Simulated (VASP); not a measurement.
NaVCl3, 5 atoms in the cell. The structure is cubic, space group Pm-3m (No. 221). Conventional cell: a = 4.639 Å, b = 4.639 Å, c = 4.639 Å, α = 90.00°, β = 90.00°, γ = 90.00°. Within 4.3 Å of Na (site symmetry m-3m) lie 12 Cl at 3.28 Å and 8 V at 4.02 Å. V (site symmetry m-3m) has 6 Cl at 2.32 Å within 3.1 Å. Cl (site symmetry 4/mmm) has 2 V at 2.32 Å within 3.1 Å. 

* Program: VASP 6.6.1
* Task: single point
* Functional: LDA
* Potentials or basis: VASP PAW LDA potentials, release 64 (Na_pv, V_sv, Cl)
* Cutoff: 520 eV
* k mesh: 6 × 6 × 6
* Occupations: gaussian, width 0.08 eV
* Spin: no spin polarisation
* Dipole correction: no
* Further INCAR settings: ALGO = Normal; EDIFF = 1e-06; NBANDS = 28

Potentials or basis: VASP PAW LDA potentials, release 64 (Na_pv, V_sv, Cl).

Launch:

```bash
$ cat potpaw_LDA.64/Na_pv/POTCAR potpaw_LDA.64/V_sv/POTCAR potpaw_LDA.64/Cl/POTCAR > POTCAR
$ mpirun -np 1 vasp_std > vasp.out
```

Hardware: 1 thread of AMD EPYC 9R45 (Zen 5) (shared host).

**Question.** Estimate the wall time of this run.

**Answer.** It took 36 s on 1 thread of AMD EPYC 9R45 (Zen 5) (shared host), peak memory 0.16 GiB. Counts: scf iterations 13, k points 20.
